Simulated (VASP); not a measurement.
# CuPb2SO2 (P4/mmm) in VASP: single point with PBE

Aim: the single point of CuPb2SO2 with PBE.

All numbers are computed with VASP 6.6.1; they aren't measurements. Logs are shortened: lines on timing, memory, paths and dates and some standing lists are left out, and cuts for length are marked.

## Step 1: The cell of the first run

The structure is tetragonal, space group P4/mmm (No. 123). The conventional cell has a = 3.932 Å, b = 3.932 Å, c = 6.843 Å, α = 90.00°, β = 90.00°, γ = 90.00°. Pb (site symmetry 4mm) has 4 O at 2.63 Å and 4 S at 3.24 Å and 4 Cu at 3.29 Å and 2 Pb at 3.34 to 3.50 Å within 3.5 Å. Within 2.6 Å of Cu (site symmetry 4/mmm) lie 4 O at 1.97 Å. S (site symmetry 4/mmm) has 8 Pb at 3.24 Å and 2 Cu at 3.42 Å and 4 S at 3.93 Å and 8 O at 3.95 Å within 4.3 Å. Within 2.8 Å of O (site symmetry mmm) lie 2 Cu at 1.97 Å and 4 Pb at 2.63 Å and 4 O at 2.78 Å.

## Step 2: Single point, PBE, collinear spin

File INCAR:

```
PREC = Accurate ; ENCUT = 520
EDIFF = 1E-6 ; ISMEAR = -1
SIGMA = 0.05 ; LREAL = False
LASPH = True ; NELM = 150
ALGO = Normal ; ISIF = 2
LWAVE = False ; LCHARG = True
ISPIN = 2 ; MAGMOM = 0 0 0.6 0 0 0
LORBIT = 11 ; LMAXMIX = 4
GGA = PE ; LELF = True
LVHAR = True ; NBANDS = 42
```

File KPOINTS:

```
regular mesh
0
Gamma
  7 7 4
```

File POSCAR:

```
CuPb2SO2
1.0
    3.9323488030      0.0000000000      0.0000000000
    0.0000000000      3.9323488030      0.0000000000
    0.0000000000      0.0000000000      6.8425461031
Pb Cu S O
2 1 1 2
Direct
    0.5000000000      0.5000000000      0.2443408592
    0.5000000000      0.5000000000      0.7556591408
    0.0000000000      0.0000000000      0.5000000000
    0.0000000000      0.0000000000      0.0000000000
    0.5000000000      0.0000000000      0.5000000000
    0.0000000000      0.5000000000      0.5000000000
```

Potentials or basis: VASP PAW PBE potentials, release 64 (Pb_d, Cu, S, O).

Started as:

```sh
$ cat potpaw_PBE.64/Pb_d/POTCAR potpaw_PBE.64/Cu/POTCAR potpaw_PBE.64/S/POTCAR potpaw_PBE.64/O/POTCAR > POTCAR
$ mpirun -np 1 vasp_std > vasp.out
```

OUTCAR:

```text
PREC = Accurate
   ENCUT = 520
   EDIFF = 1E-6
   ISMEAR = -1
   LREAL = False
   LASPH = True
   NELM = 150
   ISIF = 2
   ISPIN = 2
   LORBIT = 11
   GGA = PE

 ion  position               nearest neighbor table
   1  0.500  0.500  0.244-   5 2.63   6 2.63   5 2.63   6 2.63   4 3.24   4 3.24   4 3.24   4 3.24
                             3 3.29   3 3.29   3 3.29   3 3.29   2 3.34   2 3.50
   2  0.500  0.500  0.756-   5 2.63   6 2.63   5 2.63   6 2.63   4 3.24   4 3.24   4 3.24   4 3.24
                             3 3.29   3 3.29   3 3.29   3 3.29   1 3.34   1 3.50
   3  0.000  0.000  0.500-   5 1.97   6 1.97   6 1.97   5 1.97   1 3.29   2 3.29   1 3.29   1 3.29
                             2 3.29   2 3.29   1 3.29   2 3.29
   4  0.000  0.000  0.000-   1 3.24   2 3.24   1 3.24   2 3.24   1 3.24   2 3.24   1 3.24   2 3.24

   5  0.500  0.000  0.500-   3 1.97   3 1.97   1 2.63   1 2.63   2 2.63   2 2.63
   6  0.000  0.500  0.500-   3 1.97   3 1.97   1 2.63   2 2.63   1 2.63   2 2.63

  LATTYP: Found a simple tetragonal cell.
 ALAT       =     3.9323488030
 C/A-ratio  =     1.7400659112

  Lattice vectors:

 A1 = (   3.9323488030,   0.0000000000,   0.0000000000)
 A2 = (   0.0000000000,   3.9323488030,   0.0000000000)
 A3 = (   0.0000000000,   0.0000000000,   6.8425461031)

Analysis of symmetry for initial positions (statically):
=====================================================================
 Subroutine PRICEL returns:
 Original cell was already a primitive cell.

 Routine SETGRP: Setting up the symmetry group for a
 simple tetragonal supercell.

 Subroutine GETGRP returns: Found 16 space group operations
 (whereof 16 operations were pure point group operations)
 out of a pool of 16 trial point group operations.

The static configuration has the point symmetry D_4h.

Analysis of symmetry for dynamics (positions and initial velocities):
=====================================================================
 Subroutine PRICEL returns:
 Original cell was already a primitive cell.

 Routine SETGRP: Setting up the symmetry group for a
 simple tetragonal supercell.

 Subroutine GETGRP returns: Found 16 space group operations
 (whereof 16 operations were pure point group operations)
 out of a pool of 16 trial point group operations.

The dynamic configuration has the point symmetry D_4h.

Analysis of structural, dynamic, and magnetic symmetry:
=====================================================================
 Subroutine PRICEL returns:
 Original cell was already a primitive cell.

 Routine SETGRP: Setting up the symmetry group for a
 simple tetragonal supercell.

 Subroutine GETGRP returns: Found 16 space group operations
 (whereof 16 operations were pure point group operations)
 out of a pool of 16 trial point group operations.

The overall configuration has the point symmetry D_4h.

 Subroutine INISYM returns: Found 16 space group operations
 (whereof 16 operations are pure point group operations),
 and found     1 'primitive' translations

----------------------------------------------------------------------------------------

                                     Primitive cell

  volume of cell :     105.8088

  direct lattice vectors                    reciprocal lattice vectors
     3.932348803  0.000000000  0.000000000     0.254300941  0.000000000  0.000000000
     0.000000000  3.932348803  0.000000000     0.000000000  0.254300941  0.000000000
     0.000000000  0.000000000  6.842546103     0.000000000  0.000000000  0.146144430

  length of vectors
     3.932348803  3.932348803  6.842546103     0.254300941  0.254300941  0.146144430

  position of ions in fractional coordinates (direct lattice)
     0.500000000  0.500000000  0.244340859
     0.500000000  0.500000000  0.755659141
     0.000000000  0.000000000  0.500000000
     0.000000000  0.000000000  0.000000000
     0.500000000  0.000000000  0.500000000
     0.000000000  0.500000000  0.500000000

  ion indices of the primitive-cell ions
   primitive index   ion index
                 1           1
                 2           2
[... 37 lines left out ...]
  0.142857  0.142857  0.000000      4.000000
  0.285714  0.142857  0.000000      8.000000
[... 16 lines left out ...]
  0.285714  0.000000  0.500000      4.000000
  0.428571  0.000000  0.500000      4.000000
 [... further k-points ...]
   k-points           NKPTS =     30   k-points in BZ     NKDIM =     30   number of bands    NBANDS=     42
   number of dos      NEDOS =    301   number of ions     NIONS =      6
   total plane-waves  NPLWV =  48600
   dimension x,y,z NGX =    30 NGY =   30 NGZ =   54
   dimension x,y,z NGXF=    60 NGYF=   60 NGZF=  108
   ions per type =               2   1   1   2
   NGX,Y,Z   is equivalent  to a cutoff of  12.68, 12.68, 13.12 a.u.
   NGXF,Y,Z  is equivalent  to a cutoff of  25.37, 25.37, 26.24 a.u.
 SYSTEM =  unknown system
   PREC   = accura    normal or accurate (medium, high low for compatibility)
   ISTART =      0    job   : 0-new  1-cont  2-samecut
   ICHARG =      2    charge: 1-file 2-atom 10-const
   ISPIN  =      2    spin polarized calculation?
   LNONCOLLINEAR =      F non collinear calculations
   LSORBIT =      F    spin-orbit coupling
   LASPH  =      T    aspherical Exc in radial PAW
   ENCUT  =  520.0 eV  38.22 Ry    6.18 a.u.   7.31  7.31 12.72*2*pi/ulx,y,z
   NELM   =    150;   NELMIN=  2; NELMDL= -5     # of ELM steps
   EDIFF  = 0.1E-05   stopping-criterion for ELM
   LREAL  =      F    real-space projection
   EDIFFG = 0.1E-04   stopping-criterion for IOM
   NSW    =      0    number of steps for IOM
   IBRION =     -1    ionic relax: 0-MD 1-quasi-New 2-CG
   NFREE  =      0    steps in history (QN), initial steepest desc. (CG)
   ISIF   =      2    stress and relaxation
   ISYM   =      2    0-nonsym 1-usesym 2-fastsym
   POTIM  = 0.5000    time-step for ionic-motion
   TEBEG  =    0.0;   TEEND  =   0.0 temperature during run
   PSTRESS=    0.0 pullay stress
   NELECT =      57.0000    total number of electrons
   NUPDOWN=      -1.0000    fix difference up-down
   EMIN   =  10.00;   EMAX   =-10.00  energy-range for DOS
   EFERMI =   0.00;   METHOD = LEGACY
   ISMEAR =    -1;   SIGMA  =   0.05  broadening in eV -4-tet -1-fermi 0-gaus
   EFERMI_NEDOS =   21; number of points for ismear=-14 and -15
   IALGO  =     38    algorithm
   IMIX   =      4    mixing-type and parameters
     AMIX     =   0.40;   BMIX     =  1.00
     AMIX_MAG =   1.60;   BMIX_MAG =  1.00
  volume/ion in A,a.u.               =      17.63       119.01
  Fermi-wavevector in a.u.,A,eV,Ry     =   1.332066  2.517240 24.142187  1.774401
  Thomas-Fermi vector in A             =   2.461030
   LORBIT       =     11    0 simple, 1 ext, 2 COOP (PROOUT), +10 PAW based schemes
   GGA     = PE    functional components
   LHFCALC =     F    Hartree Fock is set to
   AEXX    =    0.0000 exact exchange contribution
   IVDW    =     0    specifies the selected vdW correction
   LEPSILON=     F    determine dielectric tensor
   LRPA    =     F    only Hartree local field effects (RPA)
 spin polarized calculation
  energy-cutoff  :      520.00
  volume of cell :      105.81
 maximum number of plane-waves:      2937
 NGX is ok and might be reduce to    30
   NGX = 15   NGY = 15   NGZ = 25

 number of electron      56.9999995 magnetization       0.0089328

 Free energy of the ion-electron system (eV)
  ---------------------------------------------------
  ext. energy  EPLUGINS =         0.00000000
  ---------------------------------------------------
  free energy    TOTEN  =       -28.72841846 eV

  energy without entropy =      -28.70556275  energy(sigma->0) =      -28.71699060

 E-fermi :   5.7006     XC(G=0): -10.6069

 val. band max:        5.6751905876   @ k =   0.4286   0.1429   0.0000
 cond. band min:       5.7562033944   @ k =   0.4286   0.1429   0.2500
 fundamental gap:      0.0810128067
 Fermi energy:         5.7006160720

 spin component 1

 k-point     1 :       0.0000    0.0000    0.0000
  band No.  band energies     occupation
      1     -12.8462      1.00000
      2     -11.7456      1.00000
      3     -10.7659      1.00000
      4     -10.6506      1.00000
      5     -10.6392      1.00000
      6     -10.6392      1.00000
[... 1021 lines left out ...]
     39      15.6371      0.00000
     40      16.8028      0.00000

 [... further k-points ...]

 spin component 2

 k-point     1 :       0.0000    0.0000    0.0000
  band No.  band energies     occupation
      1     -12.8445      1.00000
      2     -11.7440      1.00000
      3     -10.7658      1.00000
      4     -10.6506      1.00000
      5     -10.6392      1.00000
      6     -10.6392      1.00000
[... 1021 lines left out ...]
     39      15.6378      0.00000
     40      16.8030      0.00000

 [... further k-points ...]

 [bands above 40 left out]

------------------------ aborting loop because EDIFF is reached ----------------------------------------

  FORCE on cell =-STRESS in cart. coord.  units (eV):
  Direction    XX          YY          ZZ          XY          YZ          ZX
  --------------------------------------------------------------------------------------
  -------------------------------------------------------------------------------------
  Total        0.0192334      0.0192334     -0.2074935      0.0000000     -0.0000000      0.0000000
  in kB        0.2912354      0.2912354     -3.1419067      0.0000000     -0.0000000      0.0000000
  external PRESSURE =      -0.8531453 kB  Pullay stress =       0.0000000 kB

 VOLUME and BASIS-vectors are now :
 -----------------------------------------------------------------------------
  energy-cutoff  :      520.00
  volume of cell :      105.81
      direct lattice vectors                 reciprocal lattice vectors
     3.932348803  0.000000000  0.000000000     0.254300941  0.000000000  0.000000000
     0.000000000  3.932348803  0.000000000     0.000000000  0.254300941  0.000000000
     0.000000000  0.000000000  6.842546103     0.000000000  0.000000000  0.146144430

 POSITION                                       TOTAL-FORCE (eV/Angst)
 -----------------------------------------------------------------------------------
      1.96617      1.96617      1.67191        -0.000000      0.000000      0.004585
      1.96617      1.96617      5.17063         0.000000      0.000000     -0.004585
      0.00000      0.00000      3.42127        -0.000000     -0.000000      0.000000
      0.00000      0.00000      0.00000        -0.000000     -0.000000      0.000000
      1.96617      0.00000      3.42127        -0.000000     -0.000000      0.000000
      0.00000      1.96617      3.42127        -0.000000     -0.000000      0.000000
 -----------------------------------------------------------------------------------
    total drift:                                0.000000      0.000000      0.000000

  FREE ENERGIE OF THE ION-ELECTRON SYSTEM (eV)
  ---------------------------------------------------
  free  energy   TOTEN  =       -28.7284184565 eV

  energy  without entropy=      -28.7055627507  energy(sigma->0) =      -28.71699060

 total charge

# of ion       s       p       d       tot
------------------------------------------
    1        1.491   0.437   9.854  11.782
    2        1.491   0.437   9.854  11.782
    3        0.365   0.367   9.150   9.882
    4        1.352   2.303   0.000   3.655
    5        1.576   3.361   0.000   4.938
    6        1.576   3.361   0.000   4.938
--------------------------------------------------
tot          7.852  10.267  28.857  46.976

 magnetization (x)

# of ion       s       p       d       tot
------------------------------------------
    1        0.000  -0.000  -0.000   0.000
    2        0.000  -0.000  -0.000   0.000
    3        0.000   0.000   0.004   0.004
    4        0.000   0.001   0.000   0.001
    5        0.000   0.001   0.000   0.001
    6        0.000   0.001   0.000   0.001
--------------------------------------------------
tot          0.000   0.002   0.004   0.006
```

Run time: 6.1 min. Hardware: 1 thread of Intel Xeon Platinum 8375C at 2.90GHz (Ice Lake), shared host; peak memory 0.39 GiB.

Results:

```
Free energy                                           : -28.7284 eV
Pressure                                              : -0.1 GPa
Largest force                                         : 0.005 eV/Å
Net moment                                            : 0.01 μB per cell
Valence electrons inside the program's atomic spheres : Pb 11.78; Cu 9.88; S 3.65; O 4.94
```

Forces on the atoms (eV/Å):
```
Pb   0.000  0.000  0.005
Pb   0.000  0.000 -0.005
Cu   0.000  0.000  0.000
S    0.000  0.000  0.000
O    0.000  0.000  0.000
O    0.000  0.000  0.000
```

Levels at points of the mesh, in eV from the Fermi level:
Spin up:
| k point | band 27 | band 28 | band 29 | band 30 | band 31 | band 32 |
| --- | --- | --- | --- | --- | --- | --- |
| (0.00, 0.00, 0.00) | -0.82 | -0.82 | 0.11 | 0.70 | 4.13 | 4.13 |
| (0.00, 0.00, 0.50) | -0.94 | -0.94 | -0.52 | 3.70 | 3.87 | 5.03 |
Spin down:
| k point | band 25 | band 26 | band 27 | band 28 | band 29 | band 30 | band 31 | band 32 | band 33 | band 34 |
| --- | --- | --- | --- | --- | --- | --- | --- | --- | --- | --- |
| (0.00, 0.00, 0.00) | -1.96 | -1.75 | -0.82 | -0.82 | 0.11 | 0.70 | 4.13 | 4.13 | 4.19 | 6.03 |
| (0.00, 0.00, 0.50) | -1.92 | -1.75 | -0.94 | -0.94 | -0.51 | 3.70 | 3.87 | 5.03 | 5.03 | 5.24 |

Caveat: spin-orbit coupling is left out, which moves the levels of the heavy elements; semilocal functionals often make such compounds metallic where correlation or magnetic order opens a gap, which also shifts bond lengths. With open d or f shells a metallic result of PBE can be an artefact of self-interaction; +U or a hybrid may open a gap.
